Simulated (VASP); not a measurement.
# Al5Ag19 in VASP: notebook

Al5Ag19 is run at these levels: PBE; tasks: single point.

Everything below comes from runs of VASP 6.6.1. Logs are shortened: lines on timing, memory, paths and dates and some standing lists are left out, and cuts for length are marked.

## (1) The cell of the first run

The cell holds a disordered packing, 24 atoms: a = 7.434 Å, b = 7.557 Å, c = 7.676 Å, α = 93.73°, β = 91.29°, γ = 93.95°.

## (2) Single point, PBE

The input, INCAR:

```
SYSTEM = Al5Ag19
PREC = Accurate
ENCUT = 520
EDIFF = 1E-6
ISMEAR = -1
SIGMA = 0.1051
LREAL = Auto
LASPH = .TRUE.
NELM = 100
ALGO = Normal
ISIF = 2
LWAVE = .FALSE.
LCHARG = .FALSE.
GGA = PE
NBANDS = 130
ISYM = 0
```

The input, KPOINTS:

```
Automatic mesh
0
Gamma
  1 1 1
  0.25 0.25 0.25
```

The input, POSCAR:

```
Al5Ag19
1.0
    7.4289630000     -0.2599610000     -0.0894670000
   -0.2599610000      7.5485870000     -0.2493150000
   -0.0894670000     -0.2493150000      7.6709390000
Ag Al
19 5
Direct
    0.5638347552      0.2443813219      0.1819209530
    0.9530269329      0.8219589584      0.4852129783
    0.5063883621      0.9297603417      0.9568441683
    0.0028956795      0.2109565019      0.6086426561
    0.2097314943      0.6218943730      0.5554811012
    0.2916692455      0.5198877113      0.1823074825
    0.6430577140      0.7234756728      0.2432349914
    0.5517781884      0.6992927525      0.6925671175
    0.8391224998      0.9663087586      0.7956946393
    0.2739257772      0.8671442039      0.2476643830
    0.6812592983      0.0959577876      0.4731558863
    0.5680776671      0.2798984729      0.8154099638
    0.1556475533      0.1254772164      0.0141362970
    0.2792145941      0.9679341385      0.6377520395
    0.8606960878      1.0019644580      0.1845675824
    0.1568716462      0.7325262232      0.9222887330
    0.7954388671      0.4471056543      0.3964576795
    0.8892544227      0.6015044359      0.0346553406
    0.3660585888      0.2798442391      0.4678163299
    0.5516650579      0.5699262669      0.9566957820
    0.8713380290      0.2910117396      0.9646492550
    0.0646759195      0.3076664963      0.2791612908
    0.8904380772      0.5699817042      0.7061320409
    0.2052686166      0.4048671940      0.8344560205
```

Potentials or basis: VASP PAW PBE potentials, release 64 (Ag, Al).

On the command line:

```sh
$ cat potpaw_PBE.64/Ag/POTCAR potpaw_PBE.64/Al/POTCAR > POTCAR
$ mpirun -np 1 vasp_std > vasp.out
```

OUTCAR:

```text
SYSTEM = Al5Ag19
   PREC = Accurate
   ENCUT = 520
   EDIFF = 1E-6
   ISMEAR = -1
   LREAL = Auto
   LASPH = .TRUE.
   NELM = 100
   ISIF = 2
   GGA = PE
   ISYM = 0

 ion  position               nearest neighbor table
   1  0.564  0.244  0.182-  19 2.68  17 2.68  11 2.72  12 2.84   3 2.85  21 2.88  15 2.96   6 3.00
                            20 3.10  13 3.31  10 3.52
   2  0.953  0.822  0.485-   5 2.58  23 2.66   9 2.73  14 2.79  15 2.85   7 2.95  11 3.00  17 3.02
                             4 3.02  10 3.05   8 3.51
   3  0.506  0.930  0.957-   8 2.63  20 2.76   9 2.80   1 2.85  10 2.90  16 2.90  12 2.94   7 2.98
                            14 2.98  13 3.11  15 3.12
   4  0.003  0.211  0.609-  24 2.58  11 2.65   9 2.66  22 2.72  14 2.86  23 2.95  19 2.96  21 2.96
                            17 2.98   2 3.02  13 3.41   5 3.42
   5  0.210  0.622  0.555-   2 2.58  14 2.66  23 2.68   8 2.74  24 2.78  16 2.93  19 2.95   6 3.00
                            10 3.12  22 3.19   4 3.42  17 3.43
   6  0.292  0.520  0.182-  22 2.41  20 2.65  10 2.65  24 2.80  16 2.85   7 2.95  19 3.00   1 3.00
                             5 3.00  13 3.26  18 3.29
   7  0.643  0.723  0.243-  20 2.48  18 2.63  15 2.63  17 2.76   2 2.95   6 2.95   3 2.98  10 3.02
                            11 3.22   8 3.54
   8  0.552  0.699  0.693-  20 2.31   3 2.63   5 2.74  23 2.76   9 2.90  14 3.01  12 3.37  16 3.47
                            17 3.49   2 3.51   7 3.54
   9  0.839  0.966  0.796-   4 2.66  21 2.69   2 2.73   3 2.80   8 2.90  11 2.97  15 2.98  13 2.99
                            23 3.08  12 3.21  16 3.22  18 3.45  14 3.51
  10  0.274  0.867  0.248-   6 2.65  16 2.73   3 2.90  13 2.90   7 3.02  14 3.04   2 3.05   5 3.12
                            15 3.34  19 3.47   1 3.52
  11  0.681  0.096  0.473-   4 2.65  15 2.69   1 2.72  19 2.81  17 2.83   9 2.97   2 3.00  12 3.05
                             7 3.22  14 3.38
  12  0.568  0.280  0.815-  20 2.39  21 2.50   1 2.84  24 2.92   3 2.94  19 3.03  11 3.05   9 3.21
                            14 3.28  23 3.30   8 3.37  18 3.60
  13  0.156  0.125  0.014-  22 2.51  21 2.56  24 2.61  15 2.72  10 2.90   9 2.99  16 3.01   3 3.11
                            14 3.23   6 3.26   1 3.31   4 3.41
  14  0.279  0.968  0.638-   5 2.66   2 2.79  19 2.81   4 2.86   3 2.98   8 3.01  16 3.02  10 3.04
                            13 3.23  12 3.28  11 3.38   9 3.51
  15  0.861  0.002  0.185-   7 2.63  11 2.69  13 2.72  22 2.72  21 2.84   2 2.85   1 2.96   9 2.98
                             3 3.12  18 3.19  10 3.34
  16  0.157  0.733  0.922-  18 2.37  24 2.58  23 2.73  10 2.73   6 2.85   3 2.90   5 2.93  13 3.01
                            14 3.02   9 3.22  20 3.27   8 3.47
  17  0.795  0.447  0.396-  22 2.49  23 2.56   1 2.68   7 2.76  11 2.83   4 2.98   2 3.02  18 3.16
                            19 3.42   5 3.43   8 3.49
  18  0.889  0.602  0.035-  16 2.37  21 2.37  23 2.52  20 2.56   7 2.63  17 3.16  15 3.19  24 3.23
                             6 3.29  22 3.31   9 3.45  12 3.60
  19  0.366  0.280  0.468-  22 2.67   1 2.68  11 2.81  14 2.81   5 2.95   4 2.96   6 3.00  12 3.03
                            24 3.19  17 3.42  10 3.47
  20  0.552  0.570  0.957-   8 2.31  12 2.39   7 2.48  18 2.56   6 2.65   3 2.76  24 2.89   1 3.10
                            23 3.20  16 3.27  21 3.29
  21  0.871  0.291  0.965-  18 2.37  12 2.50  13 2.56   9 2.69  22 2.77  24 2.80  15 2.84   1 2.88
                             4 2.96  23 2.99  20 3.29
  22  0.065  0.308  0.279-   6 2.41  17 2.49  13 2.51  19 2.67   4 2.72  15 2.72  21 2.77   5 3.19
                            18 3.31
  23  0.890  0.570  0.706-  18 2.52  17 2.56   2 2.66   5 2.68  16 2.73   8 2.76  24 2.91   4 2.95
                            21 2.99   9 3.08  20 3.20  12 3.30
  24  0.205  0.405  0.834-  16 2.58   4 2.58  13 2.61   5 2.78  21 2.80   6 2.80  20 2.89  23 2.91
                            12 2.92  19 3.19  18 3.23

IMPORTANT INFORMATION: All symmetrisations will be switched off!
NOSYMM: (Re-)initialisation of all symmetry stuff for point group C_1.

----------------------------------------------------------------------------------------

                                     Primitive cell

  volume of cell :     429.1201

  direct lattice vectors                    reciprocal lattice vectors
     7.428963000 -0.259961000 -0.089467000     0.134793494  0.004699036  0.001724836
    -0.259961000  7.548587000 -0.249315000     0.004699036  0.132781296  0.004370362
    -0.089467000 -0.249315000  7.670939000     0.001724836  0.004370362  0.130524296

  length of vectors
     7.434048380  7.557175622  7.675510892     0.134886404  0.132936276  0.130608832

  position of ions in fractional coordinates (direct lattice)
     0.563834755  0.244381322  0.181920953
     0.953026933  0.821958958  0.485212978
     0.506388362  0.929760342  0.956844168
     0.002895679  0.210956502  0.608642656
[... 54 lines left out ...]
   NGXF,Y,Z  is equivalent  to a cutoff of  25.05, 24.64, 25.99 a.u.
 SYSTEM =  Al5Ag19
   PREC   = accura    normal or accurate (medium, high low for compatibility)
   ISTART =      0    job   : 0-new  1-cont  2-samecut
   ICHARG =      2    charge: 1-file 2-atom 10-const
   ISPIN  =      1    spin polarized calculation?
   LNONCOLLINEAR =      F non collinear calculations
   LSORBIT =      F    spin-orbit coupling
   LASPH  =      T    aspherical Exc in radial PAW
   ENCUT  =  520.0 eV  38.22 Ry    6.18 a.u.  13.82 14.05 14.27*2*pi/ulx,y,z
   NELM   =    100;   NELMIN=  2; NELMDL= -5     # of ELM steps
   EDIFF  = 0.1E-05   stopping-criterion for ELM
   LREAL  =      T    real-space projection
   EDIFFG = 0.1E-04   stopping-criterion for IOM
   NSW    =      0    number of steps for IOM
   IBRION =     -1    ionic relax: 0-MD 1-quasi-New 2-CG
   NFREE  =      0    steps in history (QN), initial steepest desc. (CG)
   ISIF   =      2    stress and relaxation
   ISYM   =      0    0-nonsym 1-usesym 2-fastsym
   POTIM  = 0.5000    time-step for ionic-motion
   TEBEG  =    0.0;   TEEND  =   0.0 temperature during run
   PSTRESS=    0.0 pullay stress
   NELECT =     224.0000    total number of electrons
   NUPDOWN=      -1.0000    fix difference up-down
   EMIN   =  10.00;   EMAX   =-10.00  energy-range for DOS
   EFERMI =   0.00;   METHOD = LEGACY
   ISMEAR =    -1;   SIGMA  =   0.11  broadening in eV -4-tet -1-fermi 0-gaus
   EFERMI_NEDOS =   21; number of points for ismear=-14 and -15
   IALGO  =     38    algorithm
   IMIX   =      4    mixing-type and parameters
     AMIX     =   0.40;   BMIX     =  1.00
     AMIX_MAG =   1.60;   BMIX_MAG =  1.00
  volume/ion in A,a.u.               =      17.88       120.66
  Fermi-wavevector in a.u.,A,eV,Ry     =   1.318149  2.490941 23.640358  1.737517
  Thomas-Fermi vector in A             =   2.448140
   LORBIT       =      0    0 simple, 1 ext, 2 COOP (PROOUT), +10 PAW based schemes
   GGA     = PE    functional components
   LHFCALC =     F    Hartree Fock is set to
   AEXX    =    0.0000 exact exchange contribution
   IVDW    =     0    specifies the selected vdW correction
   LEPSILON=     F    determine dielectric tensor
   LRPA    =     F    only Hartree local field effects (RPA)
 non-spin polarized calculation
  energy-cutoff  :      520.00
  volume of cell :      429.12
 maximum number of plane-waves:     11554
 NGX is ok and might be reduce to    56
   NGX = 27   NGY = 29   NGZ = 29

 number of electron     223.9999994 magnetization

 Free energy of the ion-electron system (eV)
  ---------------------------------------------------
  ext. energy  EPLUGINS =         0.00000000
  ---------------------------------------------------
  free energy    TOTEN  =       -66.78953638 eV

  energy without entropy =      -66.68380249  energy(sigma->0) =      -66.73666944

 E-fermi :   7.5404     XC(G=0): -11.4317

 val. band max:        7.2125384045   @ k =   0.2500   0.2500   0.2500
 cond. band min:       7.8610432669   @ k =   0.2500   0.2500   0.2500
 fundamental gap:      0.6485048624
 Fermi energy:         7.5403653998

 k-point     1 :       0.2500    0.2500    0.2500
  band No.  band energies     occupation
      1      -1.0856      2.00000
      2      -0.0743      2.00000
      3       0.1356      2.00000
      4       0.6529      2.00000
      5       0.8380      2.00000
      6       1.0668      2.00000
[... 116 lines left out ...]
    123      11.1803      0.00000
    124      11.2985      0.00000
 [bands above 124 left out]

------------------------ aborting loop because EDIFF is reached ----------------------------------------

  FORCE on cell =-STRESS in cart. coord.  units (eV):
  Direction    XX          YY          ZZ          XY          YZ          ZX
  --------------------------------------------------------------------------------------
  -------------------------------------------------------------------------------------
  Total       19.5158044     20.1683106     15.6488348      3.5249562      0.0273426     -3.2737886
  in kB       72.8648745     75.3010941     58.4270248     13.1608969      0.1020871    -12.2231290
  external PRESSURE =      68.8643311 kB  Pullay stress =       0.0000000 kB

 VOLUME and BASIS-vectors are now :
 -----------------------------------------------------------------------------
  energy-cutoff  :      520.00
  volume of cell :      429.12
      direct lattice vectors                 reciprocal lattice vectors
     7.428963000 -0.259961000 -0.089467000     0.134793494  0.004699036  0.001724836
    -0.259961000  7.548587000 -0.249315000     0.004699036  0.132781296  0.004370362
    -0.089467000 -0.249315000  7.670939000     0.001724836  0.004370362  0.130524296

 POSITION                                       TOTAL-FORCE (eV/Angst)
 -----------------------------------------------------------------------------------
      4.10890      1.65280      1.28413        -0.347923     -0.120848     -1.111928
      6.82291      5.83591      3.43185        -0.839789      0.452448     -0.901736
      3.43463      6.64818      7.06279        -0.348378      0.610582      0.496128
     -0.08778      1.43993      4.61601         0.555798      0.592090     -0.271246
      1.34672      4.50141      4.08725         0.453394     -1.592862     -0.642678
      2.01534      3.80314      1.24276         0.862112     -0.156139      0.104714
[... 16 lines left out ...]
      6.40368      3.89503      5.19493        -0.380426      0.095149     -0.129905
      1.34503      2.79477      6.28176         0.772523     -0.072467     -0.236011
 -----------------------------------------------------------------------------------
    total drift:                                0.000291     -0.000889     -0.000466

  FREE ENERGIE OF THE ION-ELECTRON SYSTEM (eV)
  ---------------------------------------------------
  free  energy   TOTEN  =       -66.7895363823 eV

  energy  without entropy=      -66.6838024942  energy(sigma->0) =      -66.73666944
```

Run time: 2.9 min. Hardware: 1 thread of Intel Xeon 8259CL, shared host; peak memory 0.44 GiB.

What came out:

```yaml
Free_energy: -66.7895 eV
Pressure: 6.9 GPa
Largest_force: 3.768 eV/Å
```

Forces in eV/Å, atoms in the order of the input:
```
Ag  -0.348 -0.121 -1.112
Ag  -0.840  0.452 -0.902
Ag  -0.348  0.611  0.496
Ag   0.556  0.592 -0.271
Ag   0.453 -1.593 -0.643
Ag   0.862 -0.156  0.105
Ag  -1.075  0.552  1.241
Ag   0.390  0.092 -2.371
Ag  -0.166 -0.546  0.704
Ag  -0.003  0.885  0.641
Ag  -0.648 -0.663  0.644
Ag  -0.681 -1.163 -1.436
Ag   1.287 -0.711 -0.630
Ag   0.346  0.518  0.539
Ag   0.459  0.013 -0.381
Ag   2.652  2.067 -1.701
Ag  -0.479  0.578  0.331
Ag  -1.577 -0.076  2.357
Ag  -0.251  0.428  0.658
Al  -0.460  0.173  1.317
Al  -0.262 -1.301  0.014
Al  -0.260 -0.654  0.766
Al  -0.380  0.095 -0.130
Al   0.773 -0.072 -0.236
```

Caveat: the k points lie up to 0.85 Å⁻¹ apart; the atoms stand as in a frame of molecular dynamics.

## (3) Single point, PBE

The input, INCAR:

```
ALGO = Normal
EDIFF = 1E-7
ENCUT = 520
GGA = PE
ISIF = 2
ISMEAR = -1
ISYM = 0
LASPH = T
LCHARG = F
LREAL = Auto
LWAVE = F
NBANDS = 130
NELM = 100
PREC = Accurate
SIGMA = 0.1051
```

KPOINTS is that of step 2.

The input, POSCAR:

```
Al5Ag19
1.0
    7.4289630000     -0.2599610000     -0.0894670000
   -0.2599610000      7.5485870000     -0.2493150000
   -0.0894670000     -0.2493150000      7.6709390000
Ag Al
19 5
Direct
    0.5432936462      0.2531482551      0.1899663796
    0.9742112079      0.8107174972      0.4950550105
    0.4950985573      0.9436042637      0.9567276809
    0.0172916560      0.2066795684      0.5867017518
    0.2142076430      0.6097211682      0.5679628202
    0.2936620269      0.5268510125      0.2016566578
    0.6248952658      0.7545099526      0.2485234407
    0.5649466739      0.6952300025      0.6783870074
    0.8299904408      0.9653294577      0.7979955086
    0.2695930275      0.8808053397      0.2538879090
    0.7060855068      0.1127089858      0.4795976598
    0.5652461222      0.2690575990      0.7975683251
    0.1676168303      0.1120846275      0.0081772980
    0.2715486414      0.9818349291      0.6497817044
    0.8677125201      0.9899545550      0.1619103158
    0.1927496269      0.7455304670      0.9213453085
    0.7595956006      0.4541703181      0.4012992689
    0.8727309791      0.6147491275      0.0398622387
    0.3641859596      0.2711076743      0.4634848270
    0.5305045475      0.5641661536      0.9777622707
    0.8627197098      0.2904996036      0.9820630633
    0.0621642481      0.2824346936      0.2917376679
    0.8546185748      0.5506488949      0.7096307492
    0.2150771460      0.3958532716      0.8191371963
```

Potentials or basis: VASP PAW PBE potentials, release 64 (Ag, Al).

On the command line:

```sh
$ cat potpaw_PBE.64/Ag/POTCAR potpaw_PBE.64/Al/POTCAR > POTCAR
$ mpirun -np 1 vasp_std > vasp.out
```

Run time: 3.4 min. Hardware: 1 thread of Intel Xeon 8259CL, shared host; peak memory 0.44 GiB.

The run converged. Its results:

| Item | Value |
| --- | --- |
| Free energy | -67.4160 eV |
| Pressure | 5.9 GPa |
| Largest force | 2.363 eV/Å |

Forces in eV/Å, atoms in the order of the input:
```
Ag   0.223 -0.692 -2.248
Ag  -1.845  0.795 -1.109
Ag   0.790  0.324  0.110
Ag   0.512  0.514  1.463
Ag   0.621 -1.238 -0.365
Ag  -0.332 -0.359  0.288
Ag  -0.697 -0.001  1.282
Ag  -0.335  0.161 -0.680
Ag   0.277 -0.178  0.136
Ag  -0.082  0.631  0.826
Ag  -1.598 -1.312 -0.351
Ag  -0.264 -0.137 -0.608
Ag   0.515  0.508 -0.613
Ag   0.709 -0.378  0.474
Ag   0.184  0.245  0.361
Ag  -0.641 -0.617 -0.667
Ag   0.386  1.036 -0.079
Ag   0.593  0.450  0.807
Ag  -0.203  0.347  1.285
Al   0.054  0.163 -0.358
Al   0.137 -0.589 -0.030
Al  -0.213  0.344 -0.865
Al   1.080 -0.060  0.400
Al   0.128  0.043  0.542
```

Stress tensor (GPa, compression positive):
```
 7.10  1.16 -0.04
 1.16  5.45 -0.26
-0.04 -0.26  5.09
```

Levels at points of the mesh, in eV from the Fermi level:
| k point | band 109 | band 110 | band 111 | band 112 | band 113 | band 114 | band 115 | band 116 |
| --- | --- | --- | --- | --- | --- | --- | --- | --- |
| (0.25, 0.25, 0.25) | -0.78 | -0.64 | -0.51 | -0.27 | 0.28 | 0.46 | 0.94 | 1.66 |

Caveat: the k points lie up to 0.85 Å⁻¹ apart; the atoms stand as in a frame of molecular dynamics.

## (4) Single point, PBE

The input, INCAR:

```
PREC = Accurate
ENCUT = 520
EDIFF = 1E-6
ISMEAR = -1
SIGMA = 0.1051
LREAL = Auto
LASPH = T
NELM = 60
ALGO = Normal
ISIF = 2
LWAVE = F
LCHARG = T
GGA = PE
LELF = T
LVHAR = T
ISYM = 0
NBANDS = 130
```

KPOINTS is that of step 3.

The input, POSCAR:

```
Al5Ag19
1.0
    7.4289630000     -0.2599610000     -0.0894670000
   -0.2599610000      7.5485870000     -0.2493150000
   -0.0894670000     -0.2493150000      7.6709390000
Ag Al
19 5
Direct
    0.5339364578      0.2824230335      0.1730829813
    0.9341348529      0.8119466994      0.4735241323
    0.4894339996      0.9668427484      0.9723436194
    0.0159003226      0.2093293322      0.5769216124
    0.2075175240      0.6008347706      0.5526104550
    0.2737938943      0.5125344891      0.2069448153
    0.6294200952      0.7697368883      0.2569889136
    0.5525630289      0.6892980214      0.6578033658
    0.8294308303      0.9544395155      0.8184347152
    0.2385008434      0.8794949203      0.2691334439
    0.6837011454      0.0867039983      0.4338007769
    0.5571010943      0.2661871443      0.7745553200
    0.1825289523      0.1115749386     -0.0076821594
    0.2893509060      0.9862813337      0.6665082447
    0.8763963172      0.9973843507      0.1755036025
    0.2066953706      0.7256745534      0.9162616162
    0.7656575959      0.4614012999      0.3932243958
    0.8642075410      0.6000713455      0.0649479606
    0.3885791048      0.2723791143      0.4773921688
    0.5018924221      0.5889008740      0.9744260293
    0.8307036018      0.2730527688      1.0307403970
    0.0929485880      0.2532899309      0.2668594823
    0.9205446041      0.5540196933      0.7359170480
    0.2353623614      0.4046484283      0.7798681605
```

On the command line:

```sh
$ cat potpaw_PBE.64/Ag/POTCAR potpaw_PBE.64/Al/POTCAR > POTCAR
$ mpirun -np 1 vasp_std > vasp.out
```

Run time: 3.4 min. Hardware: 1 thread of Intel Xeon 8259CL, shared host; peak memory 0.44 GiB.

Results (log left out):

```yaml
Free_energy: -67.0264 eV
Pressure: 6.3 GPa
Largest_force: 2.246 eV/Å
```

Forces in eV/Å, atoms in the order of the input:
```
Ag  -0.511 -0.252 -1.274
Ag   0.087  0.093  0.690
Ag   1.483 -0.651  0.151
Ag  -0.741 -0.186  0.704
Ag  -0.327  0.741 -1.451
Ag   0.064  1.100 -0.121
Ag  -1.974 -0.970  0.452
Ag   0.827 -0.086 -0.126
Ag   0.310 -0.097 -0.475
Ag   0.352  0.337  0.288
Ag  -0.468  0.308  1.442
Ag   1.261  0.454  0.644
Ag  -0.635  0.467 -0.887
Ag  -0.465 -0.773 -0.600
Ag   1.105 -0.766 -0.932
Ag  -1.146  0.349  0.009
Ag   0.511  0.207  0.912
Ag   0.630  0.479 -0.030
Ag  -0.949  0.409 -0.172
Al   1.358 -0.062 -0.019
Al   0.343  0.166 -1.474
Al  -0.118  0.000  0.966
Al  -1.305  0.119 -0.073
Al   0.308 -1.387  1.373
```

Stress tensor (GPa, compression positive):
```
 6.49  0.06 -0.57
 0.06  5.62 -0.34
-0.57 -0.34  6.77
```

Levels at points of the mesh, in eV from the Fermi level:
| k point | band 108 | band 109 | band 110 | band 111 | band 112 | band 113 | band 114 | band 115 | band 116 | band 117 |
| --- | --- | --- | --- | --- | --- | --- | --- | --- | --- | --- |
| (0.25, 0.25, 0.25) | -0.93 | -0.83 | -0.61 | -0.42 | -0.25 | 0.23 | 0.50 | 0.81 | 1.75 | 1.94 |

Caveat: the k points lie up to 0.85 Å⁻¹ apart; the atoms stand as in a frame of molecular dynamics.

## (5) Summary

| cell | pressure (GPa) | largest force (eV/Å) |
| --- | --- | --- |
| as given, atomic positions A | 6.9 | 3.77 |
| as given, atomic positions B | 5.9 | 2.36 |
| as given, atomic positions C | 6.3 | 2.25 |

Alike in all rows: task single point; level PBE; potentials or basis VASP PAW PBE potentials, release 64 (Ag, Al); no spin polarisation; k mesh 1 × 1 × 1, shifted; cutoff (eV) 520; smearing fermi-dirac 0.1051 eV.

Caveats: all runs use coarse meshes; the atoms stand as in a frame of molecular dynamics.

Absolute energies hang on the potentials; compare differences alone.
